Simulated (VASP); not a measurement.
Band gaps of MgSe (space group P6_3mc) from VASP (PAW), without and with spin-orbit coupling. Semilocal levels are at their own relaxed cell, hybrids and mBJ at PBE's; 0.00 means no gap at that level.

The cell of the LDA run:

```yaml
crystal:
  lattice:
    - [4.16680, 0.00000, 0.00000]
    - [-2.08340, 3.60855, 0.00000]
    - [0.00000, 0.00000, 6.71883]
  atoms:
    - { symbol: Mg, position: [0.66667, 0.33333, 0.49825] }
    - { symbol: Mg, position: [0.33333, 0.66667, 0.99825] }
    - { symbol: Se, position: [0.66667, 0.33333, 0.87675] }
    - { symbol: Se, position: [0.33333, 0.66667, 0.37675] }
```

| level | gap without SOC (eV) | gap with SOC (eV) |
|---|---|---|
| LDA | 2.59 | ___ |
| PBEsol | 2.53 | ___ |

**Question.** Fill in the missing entries.

**Answer.** 
- LDA, gap with SOC (eV): 2.47
- PBEsol, gap with SOC (eV): 2.43

Only levels that ran to the end are used. Left out are those held back, those with too coarse a band path, GW runs whose mesh misses a band edge, hybrids' fits of cells that aren't cubic and levels without matching references; a question may draw on a part of the rest.

The structure comes from a computed database's MgSe entry (P6_3mc); how it stands against other phases isn't given here.
